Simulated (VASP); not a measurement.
# Mn3BN (Pm-3m) in VASP: single point with PBE

Aim: the single point of Mn3BN with PBE.

All numbers are computed with VASP 6.6.1; they aren't measurements. Logs are shortened: lines on timing, memory, paths and dates and some standing lists are left out, and cuts for length are marked.

## Step 1: The cell of the first run

Symmetry: Pm-3m, No. 221, cubic system. The conventional cell has a = 3.920 Å, b = 3.920 Å, c = 3.920 Å, α = 90.00°, β = 90.00°, γ = 90.00°. Mn (site symmetry 4/mmm) is surrounded by 2 B at 1.96 Å. B (site symmetry m-3m) has 6 Mn at 1.96 Å as nearest neighbours. N (site symmetry m-3m) has 12 Mn at 2.77 Å as nearest neighbours.

The cell was built by a generator and needn't be a form met in nature.

## Step 2: Single point, PBE, collinear spin, typed start (species swapped into the Rb3AuO type (Pm-3m, No. 221))

The input, INCAR:

```
PREC     = Accurate       # precision mode
ENCUT    = 520            # plane-wave cutoff, eV
EDIFF    = 1E-6           # SCF threshold, eV
ISMEAR   = 0              # smearing method
SIGMA    = 0.1            # smearing width, eV
LREAL    = F              # projectors in reciprocal space
LASPH    = T              # aspherical terms in the spheres
NELM     = 150            # most SCF steps
ALGO     = Fast           # electronic algorithm
ISIF     = 2              # what is computed and relaxed
LWAVE    = F              # write WAVECAR
LCHARG   = F              # write CHGCAR
ISPIN    = 2              # spin polarisation
MAGMOM   = 4 4 4 0 0      # initial moments
LORBIT   = 11             # projections on sites
LMAXMIX  = 4              # l up to which the mixer works
GGA      = PE             # functional
NBANDS   = 36             # bands
```

The input, KPOINTS:

```
regular mesh
0
Gamma
  4 4 4
```

The input, POSCAR:

```
Mn3BN
1.0
    3.9202955500      0.0000000000      0.0000000000
    0.0000000000      3.9202955500      0.0000000000
    0.0000000000      0.0000000000      3.9202955500
Mn B N
3 1 1
Direct
    0.0000000000      0.5000000000      0.5000000000
    0.5000000000      0.5000000000      0.0000000000
    0.5000000000      0.0000000000      0.5000000000
    0.5000000000      0.5000000000      0.5000000000
    0.0000000000      0.0000000000      0.0000000000
```

Potentials or basis: VASP PAW PBE potentials, release 64 (Mn_pv, B, N).

Launch:

```console
cat potpaw_PBE.64/Mn_pv/POTCAR potpaw_PBE.64/B/POTCAR potpaw_PBE.64/N/POTCAR > POTCAR
mpirun -np 1 vasp_std > vasp.out
```

OUTCAR:

```text
PREC = Accurate
   ENCUT = 520
   EDIFF = 1E-6
   ISMEAR = 0
   LREAL = F
   LASPH = T
   NELM = 150
   ISIF = 2
   ISPIN = 2
   LORBIT = 11
   GGA = PE

 ion  position               nearest neighbor table
   1  0.000  0.500  0.500-   4 1.96   4 1.96   2 2.77   2 2.77   3 2.77   2 2.77   3 2.77   3 2.77
                             2 2.77   3 2.77
   2  0.500  0.500  0.000-   4 1.96   4 1.96   1 2.77   1 2.77   3 2.77   3 2.77   3 2.77   3 2.77
                             1 2.77   1 2.77
   3  0.500  0.000  0.500-   4 1.96   4 1.96   1 2.77   2 2.77   1 2.77   2 2.77   2 2.77   2 2.77
                             1 2.77   1 2.77
   4  0.500  0.500  0.500-   1 1.96   2 1.96   3 1.96   2 1.96   3 1.96   1 1.96
   5  0.000  0.000  0.000-

  LATTYP: Found a simple cubic cell.
 ALAT       =     3.9202955500

  Lattice vectors:

 A1 = (   3.9202955500,   0.0000000000,   0.0000000000)
 A2 = (   0.0000000000,   3.9202955500,   0.0000000000)
 A3 = (   0.0000000000,   0.0000000000,   3.9202955500)

Analysis of symmetry for initial positions (statically):
=====================================================================
 Subroutine PRICEL returns:
 Original cell was already a primitive cell.

 Routine SETGRP: Setting up the symmetry group for a
 simple cubic supercell.

 Subroutine GETGRP returns: Found 48 space group operations
 (whereof 48 operations were pure point group operations)
 out of a pool of 48 trial point group operations.

The static configuration has the point symmetry O_h .

Analysis of symmetry for dynamics (positions and initial velocities):
=====================================================================
 Subroutine PRICEL returns:
 Original cell was already a primitive cell.

 Routine SETGRP: Setting up the symmetry group for a
 simple cubic supercell.

 Subroutine GETGRP returns: Found 48 space group operations
 (whereof 48 operations were pure point group operations)
 out of a pool of 48 trial point group operations.

The dynamic configuration has the point symmetry O_h .

Analysis of structural, dynamic, and magnetic symmetry:
=====================================================================
 Subroutine PRICEL returns:
 Original cell was already a primitive cell.

 Routine SETGRP: Setting up the symmetry group for a
 simple cubic supercell.

 Subroutine GETGRP returns: Found 48 space group operations
 (whereof 48 operations were pure point group operations)
 out of a pool of 48 trial point group operations.

The overall configuration has the point symmetry O_h .

 Subroutine INISYM returns: Found 48 space group operations
 (whereof 48 operations are pure point group operations),
[... 124 lines left out ...]
 NGX is ok and might be reduce to    30
   NGX = 15   NGY = 15   NGZ = 15

 number of electron      46.9999908 magnetization       9.9110713

 number of electron      46.9999907 magnetization      10.4698022

 Free energy of the ion-electron system (eV)
  ---------------------------------------------------
  ext. energy  EPLUGINS =         0.00000000
  ---------------------------------------------------
  free energy    TOTEN  =       -37.32356095 eV

  energy without entropy =      -37.30122491  energy(sigma->0) =      -37.31239293

 E-fermi :   6.6606     XC(G=0): -11.8053

 val. band max:        6.6562824601   @ k =   0.5000   0.2500   0.0000
 cond. band min:       6.6956194323   @ k =   0.5000   0.2500   0.0000
 fundamental gap:      0.0393369722
 Fermi energy:         6.6606391248

 spin component 1

 k-point     1 :       0.0000    0.0000    0.0000
  band No.  band energies     occupation
      1     -43.0795      1.00000
      2     -43.0795      1.00000
      3     -43.0795      1.00000
      4     -43.0111      1.00000
      5     -43.0111      1.00000
      6     -43.0111      1.00000
[... 369 lines left out ...]
     34      11.8172      0.00000
     35      11.8172      0.00000
 Fermi energy:         6.6606391248

 spin component 2

 k-point     1 :       0.0000    0.0000    0.0000
  band No.  band energies     occupation
      1     -39.7826      1.00000
      2     -39.7826      1.00000
      3     -39.7826      1.00000
      4     -39.2837      1.00000
      5     -39.2837      1.00000
      6     -39.2837      1.00000
[... 369 lines left out ...]
     34      12.6826      0.00000
     35      12.6826      0.00000
 [bands above 35 left out]

------------------------ aborting loop because EDIFF is reached ----------------------------------------

  FORCE on cell =-STRESS in cart. coord.  units (eV):
  Direction    XX          YY          ZZ          XY          YZ          ZX
  --------------------------------------------------------------------------------------
  -------------------------------------------------------------------------------------
  Total        1.8252260      1.8252260      1.8252260      0.0000000     -0.0000000     -0.0000000
  in kB       48.5367610     48.5367610     48.5367610      0.0000000     -0.0000000     -0.0000000
  external PRESSURE =      48.5367610 kB  Pullay stress =       0.0000000 kB

 VOLUME and BASIS-vectors are now :
 -----------------------------------------------------------------------------
  energy-cutoff  :      520.00
  volume of cell :       60.25
      direct lattice vectors                 reciprocal lattice vectors
     3.920295550  0.000000000  0.000000000     0.255082809  0.000000000  0.000000000
     0.000000000  3.920295550  0.000000000     0.000000000  0.255082809  0.000000000
     0.000000000  0.000000000  3.920295550     0.000000000  0.000000000  0.255082809

 POSITION                                       TOTAL-FORCE (eV/Angst)
 -----------------------------------------------------------------------------------
      0.00000      1.96015      1.96015         0.000000      0.000000      0.000000
      1.96015      1.96015      0.00000         0.000000      0.000000      0.000000
      1.96015      0.00000      1.96015         0.000000      0.000000      0.000000
      1.96015      1.96015      1.96015         0.000000      0.000000      0.000000
      0.00000      0.00000      0.00000         0.000000      0.000000      0.000000
 -----------------------------------------------------------------------------------
    total drift:                                0.000000      0.000000     -0.000000

  FREE ENERGIE OF THE ION-ELECTRON SYSTEM (eV)
  ---------------------------------------------------
  free  energy   TOTEN  =       -37.3235609543 eV

  energy  without entropy=      -37.3012249087  energy(sigma->0) =      -37.31239293

 total charge

# of ion       s       p       d       tot
------------------------------------------
    1        0.314   6.291   5.093  11.698
    2        0.314   6.291   5.093  11.698
    3        0.314   6.291   5.093  11.698
    4        0.825   1.350   0.000   2.174
    5        1.327   2.033   0.000   3.359
--------------------------------------------------
tot          3.094  22.255  15.279  40.628

 magnetization (x)

# of ion       s       p       d       tot
------------------------------------------
    1        0.021   0.026   3.286   3.333
    2        0.021   0.026   3.286   3.333
    3        0.021   0.026   3.286   3.333
    4       -0.037  -0.191   0.000  -0.228
    5        0.048   0.069   0.000   0.117
--------------------------------------------------
tot          0.074  -0.042   9.857   9.889
```

OSZICAR:

```text
N       E                     dE             d eps       ncg     rms          rms(c)
DAV:   1     0.545358555835E+03    0.54536E+03   -0.26130E+04  1440   0.161E+03
DAV:   2    -0.426609465168E+01   -0.54962E+03   -0.52211E+03  1440   0.474E+02
DAV:   3    -0.449079553620E+02   -0.40642E+02   -0.38663E+02  1580   0.135E+02
DAV:   4    -0.462962197640E+02   -0.13883E+01   -0.13713E+01  1572   0.229E+01
DAV:   5    -0.463131574778E+02   -0.16938E-01   -0.16934E-01  1504   0.291E+00    0.300E+01
RMM:   6    -0.476059968563E+02   -0.12928E+01   -0.57963E+01  1611   0.496E+01    0.301E+01
RMM:   7    -0.372959811575E+02    0.10310E+02   -0.14556E+01  1502   0.247E+01    0.936E+00
RMM:   8    -0.373235041932E+02   -0.27523E-01   -0.60264E-01  1580   0.469E+00    0.429E+00
RMM:   9    -0.373256617077E+02   -0.21575E-02   -0.98779E-02  1584   0.220E+00    0.252E+00
RMM:  10    -0.373215957312E+02    0.40660E-02   -0.22415E-02  1595   0.101E+00    0.106E+00
RMM:  11    -0.373229097798E+02   -0.13140E-02   -0.83313E-03  1662   0.560E-01    0.275E-01
RMM:  12    -0.373234934380E+02   -0.58366E-03   -0.13133E-03  1631   0.266E-01    0.106E-01
RMM:  13    -0.373235376751E+02   -0.44237E-04   -0.33817E-04  1666   0.111E-01    0.663E-02
RMM:  14    -0.373235607607E+02   -0.23086E-04   -0.68808E-05  1610   0.489E-02    0.371E-02
RMM:  15    -0.373235604267E+02    0.33399E-06   -0.16076E-05  1493   0.222E-02    0.136E-02
RMM:  16    -0.373235609543E+02   -0.52762E-06   -0.44592E-06  1355   0.117E-02
   1 F= -.37323561E+02 E0= -.37312393E+02  d E =-.223360E-01  mag=    10.4691
```

It took 55 s on 1 thread of Intel Xeon Platinum 8488C (Sapphire Rapids), shared host; peak memory 0.2 GiB.

Results:

```yaml
Free_energy: -37.3236 eV
Pressure: 4.9 GPa
Band_gap_on_the_k_mesh: none (metal or under the smearing width)
Net_moment: 10.47 μB per cell
Site_moments: Mn +3.33; B -0.23; N +0.12 μB
Valence_electrons_inside_the_program's_atomic_spheres: Mn 11.70; B 2.17; N 3.36
```

Levels at points of the mesh, in eV from the Fermi level:
Spin up:
```
           k point  band 25  band 26  band 27  band 28  band 29  band 30  band 31  band 32  band 33  band 34
(0.00, 0.00, 0.00)    -1.54    -0.88    -0.58    -0.58    -0.58     0.30     0.30     0.30     6.20     6.20
(0.50, 0.00, 0.00)    -1.61    -1.45    -0.58    -0.23    -0.23     1.24     1.70     1.70     6.95     8.10
(0.50, 0.50, 0.00)    -1.46    -1.39    -0.61    -0.61     0.26     2.16     2.50     2.50     3.41     7.11
(0.50, 0.50, 0.50)    -1.51    -1.51    -0.81    -0.81    -0.81     2.44     2.44     2.44     5.16     5.16
```
Spin down:
```tsv
k point	band 16	band 17	band 18	band 19	band 20	band 21
(0.00, 0.00, 0.00)	-1.31	-1.31	-0.74	-0.74	-0.74	0.34
(0.50, 0.00, 0.00)	-2.24	-2.24	-1.06	0.33	0.42	0.67
(0.50, 0.50, 0.00)	-2.59	-2.50	0.08	0.08	0.66	0.66
(0.50, 0.50, 0.50)	-3.01	-3.01	0.51	0.52	0.52	0.52
```

Caveat: the k mesh is coarse (spacing up to 0.40 Å⁻¹), so the values aren't converged.
